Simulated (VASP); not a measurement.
BeO (wurtzite): the LDA highest Γ mode (no LO-TO splitting) against the volume, with shape and ions relaxed at each volume; LDA's own equilibrium is at 6.668 Å³/atom. VASP (PAW), 520 eV cut-off, 11×11×6 Γ-centred mesh, Gaussian smearing of 0.010 eV, potentials Be O.  Fit ln ω as a straight line in ln V.

```csv
V (Å³/atom),ln(ω/cm⁻¹)
5.867,6.9111
6.067,6.8786
6.268,6.8487
6.468,6.8211
6.668,6.7955
6.868,6.7717
```

Task: Fit the rows as the text says and predict the value at 7.068.

Result: The slope is -0.88, a mode Grüneisen parameter of 0.88. The line misses the rows by up to 0.0022 and gives 6.7443 at 7.068. The run gave 6.7497, +0.0054 from the line.

Left out are failed runs and those whose mesh is unfit for this quantity.

The compound is BeO in the wurtzite structure.
